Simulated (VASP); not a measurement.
# ThAs2 (P1) in VASP: notebook, part 2 of 2

VASP 6.6.1. Earlier steps stand in the parts before.

## 4. Single point, r2SCAN

The input, POSCAR:

```
ThAs2
1.0
    4.1052927700     -0.0263788500      0.0233851400
   -0.0263788500      3.9701965200     -0.0399828600
    0.0490756800     -0.0839103700      8.5519004800
As Th
4 2
Direct
    0.0045110000      0.0070880000      0.9930630000
    0.4928590000      0.4911020000      0.0077340000
    0.4842660000      0.0077190000      0.6376360000
    0.0199920000      0.4956930000      0.3570830000
    0.5082830000      0.0033850000      0.2843340000
    0.9874630000      0.4989640000      0.7215180000
```

The input, INCAR.step1:

```
  PREC = Accurate
  ENCUT = 520
  ISMEAR = 1
  SIGMA = 0.1
  LREAL = F
  LASPH = T
  NELM = 100
  NBANDS = 31
  GGA = PE
  ALGO = Normal
  EDIFF = 1E-4
  LWAVE = T
  LCHARG = F
```

The input, INCAR.step2:

```
  PREC = Accurate
  ENCUT = 520
  EDIFF = 1E-6
  ISMEAR = 1
  SIGMA = 0.1
  LREAL = F
  LASPH = T
  NELM = 100
  ALGO = Normal
  ISIF = 2
  LWAVE = F
  LCHARG = F
  METAGGA = R2SCAN
  LMIXTAU = T
  NBANDS = 31
  ISTART = 1
```

The input, KPOINTS:

```
Automatic mesh
0
Gamma
  5 5 2
  0 0.5 0.5
```

Potentials or basis: VASP PAW PBE potentials, release 64 (As, Th).

On the command line:

```
> cat potpaw_PBE.64/As/POTCAR potpaw_PBE.64/Th/POTCAR > POTCAR
> cp INCAR.step1 INCAR
> mpirun -np 1 vasp_std > vasp.out
> cp INCAR.step2 INCAR
> mpirun -np 1 vasp_std > vasp.out
```

OUTCAR:

```text
PREC = Accurate
   ENCUT = 520
   EDIFF = 1E-6
   ISMEAR = 1
   LREAL = F
   LASPH = T
   NELM = 100
   ISIF = 2
   METAGGA = R2SCAN
   ISTART = 1

 ion  position               nearest neighbor table
   1  0.005  0.007  0.993-   2 2.76   2 2.87   2 2.89   2 2.92   6 3.05   6 3.07   5 3.20   5 3.26

   2  0.493  0.491  0.008-   1 2.76   1 2.87   1 2.89   1 2.92   5 3.09   5 3.09   6 3.16   6 3.23

   3  0.484  0.008  0.638-   6 2.91   6 2.91   6 2.94   6 3.01   5 3.02
   4  0.020  0.496  0.357-   5 2.87   5 2.90   5 2.91   5 3.01   6 3.12
   5  0.508  0.003  0.284-   4 2.87   4 2.90   4 2.91   4 3.01   3 3.02   2 3.09   2 3.09   1 3.20
                             1 3.26
   6  0.987  0.499  0.722-   3 2.91   3 2.91   3 2.94   3 3.01   1 3.05   1 3.07   4 3.12   2 3.16
[... 1028 lines left out ...]
  Total        3.2539099      7.5211447      2.8875338      1.0261048      0.8090384     -0.9398592
  in kB       37.4087046     86.4671381     33.1966464     11.7966548      9.3011418    -10.8051284
  external PRESSURE =      52.3574964 kB  Pullay stress =       0.0000000 kB

 VOLUME and BASIS-vectors are now :
 -----------------------------------------------------------------------------
  energy-cutoff  :      520.00
  volume of cell :      139.36
      direct lattice vectors                 reciprocal lattice vectors
     4.105292770 -0.026378850  0.023385140     0.243606171  0.001604653 -0.001382206
    -0.026378850  3.970196520 -0.039982860     0.001604652  0.251912162  0.002462528
     0.049075680 -0.083910370  8.551900480    -0.000658638  0.001173382  0.116948365

 POSITION                                       TOTAL-FORCE (eV/Angst)
 -----------------------------------------------------------------------------------
      0.06707     -0.05531      8.49240        -0.002965      0.018167      0.667926
      2.01076      1.93612      0.05803        -0.001410      0.028964     -0.530107
      2.01914     -0.03563      5.46402         0.238944     -0.335516     -0.131586
      0.08652      1.93751      3.03439        -0.557174      0.296033      0.557846
      2.10052     -0.02383      2.44335         0.307121     -0.260230     -0.297065
      4.07607      1.89439      6.17349         0.015485      0.252581     -0.267014
 -----------------------------------------------------------------------------------
    total drift:                               -0.000194     -0.000010     -0.000088

  FREE ENERGIE OF THE ION-ELECTRON SYSTEM (eV)
  ---------------------------------------------------
  free  energy   TOTEN  =      -212.7178492673 eV

  energy  without entropy=     -212.7177762896  energy(sigma->0) =     -212.71782494
```

OSZICAR.step1:

```text
N       E                     dE             d eps       ncg     rms          rms(c)
DAV:   1     0.402464061760E+03    0.40246E+03   -0.17918E+04  1550   0.129E+03
DAV:   2     0.298481899651E+02   -0.37262E+03   -0.36189E+03  1782   0.311E+02
DAV:   3    -0.366923672023E+02   -0.66541E+02   -0.64594E+02  2246   0.112E+02
DAV:   4    -0.419750664664E+02   -0.52827E+01   -0.52663E+01  2724   0.299E+01
DAV:   5    -0.421043559393E+02   -0.12929E+00   -0.12913E+00  2199   0.512E+00    0.496E+01
DAV:   6    -0.396426392795E+02    0.24617E+01   -0.83305E+00  2086   0.118E+01    0.304E+01
DAV:   7    -0.397318303068E+02   -0.89191E-01   -0.59450E+00  2452   0.109E+01    0.128E+01
DAV:   8    -0.396009083359E+02    0.13092E+00   -0.92948E-01  2294   0.414E+00    0.373E+00
DAV:   9    -0.395659670084E+02    0.34941E-01   -0.31937E-01  2204   0.250E+00    0.206E+00
DAV:  10    -0.395626876591E+02    0.32793E-02   -0.45626E-02  2580   0.911E-01    0.104E+00
DAV:  11    -0.395624755298E+02    0.21213E-03   -0.39146E-03  2388   0.306E-01    0.816E-02
DAV:  12    -0.395624620264E+02    0.13503E-04   -0.27723E-04  1812   0.785E-02
   1 F= -.39562462E+02 E0= -.39562877E+02  d E =0.124453E-02
```

It took 8.3 min on 1 thread of Intel Xeon 6975P-C (Granite Rapids), shared host; peak memory 0.3 GiB.

What came out:

```
Free energy            : -212.7178 eV
Pressure               : 5.2 GPa
Largest force          : 0.842 eV/Å
Band gap on the k mesh : zero (bands 22 and 23 overlap by 0.41 eV)
```

Forces in eV/Å, atoms in the order of the input:
```
As  -0.003  0.018  0.668
As  -0.001  0.029 -0.530
As   0.239 -0.336 -0.132
As  -0.557  0.296  0.558
Th   0.307 -0.260 -0.297
Th   0.015  0.253 -0.267
```

Caveat: the k points lie up to 0.37 Å⁻¹ apart; the PAW data sets were made with another functional, which shifts forces and pressure a little; spin-orbit coupling is left out, which moves the levels of the heavy elements.

## 5. Single point, r2SCAN+D3(BJ)

POSCAR is that of step 4.

The input, INCAR.step1:

```
  PREC = Accurate
  ENCUT = 520
  ISMEAR = 0
  SIGMA = 0.065
  LREAL = F
  LASPH = T
  NELM = 100
  ISYM = 0
  NBANDS = 31
  GGA = PE
  ALGO = Normal
  EDIFF = 1E-4
  LWAVE = T
  LCHARG = F
```

INCAR.step2, as its differences from that of step 4:

```diff
@@ -3,4 +3,4 @@
   EDIFF = 1E-6
-  ISMEAR = 1
-  SIGMA = 0.1
+  ISMEAR = 0
+  SIGMA = 0.065
   LREAL = F
@@ -14,2 +14,8 @@
   LMIXTAU = T
+  IVDW = 12
+  VDW_S6 = 1.0
+  VDW_S8 = 0.78981345
+  VDW_A1 = 0.49484001
+  VDW_A2 = 5.73083694
+  ISYM = 0
   NBANDS = 31
```

KPOINTS is that of step 4.

Potentials or basis: VASP PAW PBE potentials, release 64 (As, Th).

On the command line:

```
> cat potpaw_PBE.64/As/POTCAR potpaw_PBE.64/Th/POTCAR > POTCAR
> cp INCAR.step1 INCAR
> mpirun -np 1 vasp_std > vasp.out
> cp INCAR.step2 INCAR
> mpirun -np 1 vasp_std > vasp.out
```

OUTCAR:

```text
PREC = Accurate
   ENCUT = 520
   EDIFF = 1E-6
   ISMEAR = 0
   LREAL = F
   LASPH = T
   NELM = 100
   ISIF = 2
   METAGGA = R2SCAN
   IVDW = 12
   ISYM = 0
   ISTART = 1
 IVDW          = 12

 ion  position               nearest neighbor table
   1  0.005  0.007  0.993-   2 2.76   2 2.87   2 2.89   2 2.92   6 3.05   6 3.07   5 3.20   5 3.26

   2  0.493  0.491  0.008-   1 2.76   1 2.87   1 2.89   1 2.92   5 3.09   5 3.09   6 3.16   6 3.23

   3  0.484  0.008  0.638-   6 2.91   6 2.91   6 2.94   6 3.01   5 3.02
   4  0.020  0.496  0.357-   5 2.87   5 2.90   5 2.91   5 3.01   6 3.12
   5  0.508  0.003  0.284-   4 2.87   4 2.90   4 2.91   4 3.01   3 3.02   2 3.09   2 3.09   1 3.20
                             1 3.26
   6  0.987  0.499  0.722-   3 2.91   3 2.91   3 2.94   3 3.01   1 3.05   1 3.07   4 3.12   2 3.16
                             2 3.23

IMPORTANT INFORMATION: All symmetrisations will be switched off!
NOSYMM: (Re-)initialisation of all symmetry stuff for point group C_1.

----------------------------------------------------------------------------------------

                                     Primitive cell

  volume of cell :     139.3617

[... 148 lines left out ...]
 Fermi energy:         6.3718766285

 k-point     1 :       0.0000    0.1000    0.2500
  band No.  band energies     occupation
      1     -33.7853      2.00000
      2     -33.7244      2.00000
      3     -11.7371      2.00000
      4     -11.4312      2.00000
      5     -11.2470      2.00000
      6     -11.2104      2.00000
[... 805 lines left out ...]
     30       9.5530      0.00000
     31       9.7376      0.00000

 [... further k-points ...]

------------------------ aborting loop because EDIFF is reached ----------------------------------------

 Edisp (eV)   -1.70315

 E8    (eV) :    -0.6579

  FORCE on cell =-STRESS in cart. coord.  units (eV):
  Direction    XX          YY          ZZ          XY          YZ          ZX
  --------------------------------------------------------------------------------------
  -------------------------------------------------------------------------------------
  Total       1.51462     5.75694     1.17838     1.03608     0.81271    -0.93197
  in kB      17.41289    66.18492    13.54734    11.91136     9.34332   -10.71438
  external pressure =       32.38 kB  Pullay stress =        0.00 kB

 VOLUME and BASIS-vectors are now :
 -----------------------------------------------------------------------------
  energy-cutoff  :      520.00
  volume of cell :      139.36
      direct lattice vectors                 reciprocal lattice vectors
     4.105292770 -0.026378850  0.023385140     0.243606171  0.001604653 -0.001382206
    -0.026378850  3.970196520 -0.039982860     0.001604652  0.251912162  0.002462528
     0.049075680 -0.083910370  8.551900480    -0.000658638  0.001173382  0.116948365

 POSITION                                       TOTAL-FORCE (eV/Angst)
 -----------------------------------------------------------------------------------
      0.06707     -0.05531      8.49240        -0.002338      0.019361      0.665700
      2.01076      1.93612      0.05803        -0.001832      0.027538     -0.528405
      2.01914     -0.03563      5.46402         0.238957     -0.335846     -0.126749
      0.08652      1.93751      3.03439        -0.556649      0.296501      0.552226
      2.10052     -0.02383      2.44335         0.307606     -0.262383     -0.292232
      4.07607      1.89439      6.17349         0.014257      0.254829     -0.270540
 -----------------------------------------------------------------------------------
    total drift:                               -0.000194     -0.000010     -0.000089

  FREE ENERGIE OF THE ION-ELECTRON SYSTEM (eV)
  ---------------------------------------------------
  free  energy   TOTEN  =      -214.4245135078 eV

  energy  without entropy=     -214.4177947828  energy(sigma->0) =     -214.42115415
```

OSZICAR.step1:

```text
N       E                     dE             d eps       ncg     rms          rms(c)
DAV:   1     0.402458893501E+03    0.40246E+03   -0.17918E+04  1550   0.129E+03
DAV:   2     0.298458550821E+02   -0.37261E+03   -0.36189E+03  1782   0.311E+02
DAV:   3    -0.366942613923E+02   -0.66540E+02   -0.64586E+02  2246   0.112E+02
DAV:   4    -0.419768009972E+02   -0.52825E+01   -0.52662E+01  2724   0.299E+01
DAV:   5    -0.421060910095E+02   -0.12929E+00   -0.12913E+00  2199   0.512E+00    0.496E+01
DAV:   6    -0.396458711875E+02    0.24602E+01   -0.83101E+00  2086   0.118E+01    0.304E+01
DAV:   7    -0.397354970363E+02   -0.89626E-01   -0.59365E+00  2452   0.108E+01    0.128E+01
DAV:   8    -0.396040156209E+02    0.13148E+00   -0.93440E-01  2294   0.413E+00    0.370E+00
DAV:   9    -0.395694267573E+02    0.34589E-01   -0.30704E-01  2188   0.247E+00    0.203E+00
DAV:  10    -0.395662859351E+02    0.31408E-02   -0.43315E-02  2580   0.893E-01    0.104E+00
DAV:  11    -0.395661051166E+02    0.18082E-03   -0.36880E-03  2428   0.298E-01    0.108E-01
DAV:  12    -0.395660899661E+02    0.15150E-04   -0.25659E-04  1788   0.760E-02
   1 F= -.39566090E+02 E0= -.39563055E+02  d E =-.606946E-02
```

Run time: 6.5 min. Hardware: 1 thread of Intel Xeon 6975P-C (Granite Rapids), shared host; peak memory 0.32 GiB.

What came out:

```
Free energy                : -214.4245 eV
Pressure                   : 3.2 GPa
Largest force              : 0.838 eV/Å
Band gap on the k mesh     : zero (bands 22 and 23 overlap by 0.41 eV)
Dispersion energy per atom : -0.284 eV
```

Forces on the atoms (eV/Å):
```
As  -0.002  0.019  0.666
As  -0.002  0.028 -0.528
As   0.239 -0.336 -0.127
As  -0.557  0.297  0.552
Th   0.308 -0.262 -0.292
Th   0.014  0.255 -0.271
```

Stress tensor (GPa, compression positive):
```
 1.74  1.19 -1.07
 1.19  6.62  0.93
-1.07  0.93  1.35
```

Caveat: the k points lie up to 0.37 Å⁻¹ apart; the PAW data sets were made with another functional, which shifts forces and pressure a little; spin-orbit coupling is left out, which moves the levels of the heavy elements.

## 6. Overview

```csv
level,smearing,gap on the mesh (eV),pressure (GPa),largest force (eV/Å)
r2SCAN,gaussian 0.065 eV,none,5.2,0.84
r2SCAN,methfessel-paxton 0.1 eV,none,5.2,0.84
r2SCAN+D3(BJ),gaussian 0.065 eV,none,3.2,0.84
```

Alike in all rows: task single point; potentials or basis VASP PAW PBE potentials, release 64 (As, Th); no spin polarisation; cell as given; k mesh 5 × 5 × 2, shifted; cutoff (eV) 520.

Caveats: all runs use coarse meshes; the PAW data sets were made with another functional, which shifts forces and pressure a little; spin-orbit coupling is left out, which moves the levels of the heavy elements.

Total energies depend on the potentials used, so only differences within one code and one set of settings carry meaning.
